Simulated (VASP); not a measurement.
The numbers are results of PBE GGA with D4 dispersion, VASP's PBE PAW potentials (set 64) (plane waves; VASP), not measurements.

VASP input:

**KPOINTS**
```
kpoints
0
Gamma
  10 10 10
0 0 0
```

INCAR:
```
SYSTEM = Yb
PREC = Accurate
ENCUT = 520
EDIFF = 1E-7
NELM = 100
ALGO = Normal
LREAL = .FALSE.
LASPH = .TRUE.
ISMEAR = -5
GGA = PE
IVDW = 13
LMAXMIX = 6
LWAVE = .FALSE.
LCHARG = .TRUE.
LORBIT = 11
NEDOS = 601
ISIF = 2
```

**POSCAR**
```
Yb
1
    0.0000000000     2.6687230626     2.6687230626
    2.6687230626     0.0000000000     2.6687230626
    2.6687230626     2.6687230626     0.0000000000
Yb
1
Direct
  0.0000000000   0.0000000000   0.0000000000
```

POTCAR, in this order: Yb_2 (PBE.64 set). Program: vasp_std.

What will the output report for the number of irreducible k-points (NKPTS), largest plane-wave count, number of space-group operations, FFT grid (NGX, NGY, NGZ)?

```
Property                                      Result
--------------------------------------  ------------
number of irreducible k-points (NKPTS)            47
largest plane-wave count                        1034
number of space-group operations                  48
FFT grid (NGX, NGY, NGZ)                28 × 28 × 28
```

The crystal is elemental Yb in the fcc structure. It was relaxed first, which changed the volume by -8 %. The 4f electrons are frozen in the core of the lanthanide potential, so the filled 4f levels are missing from the bands.
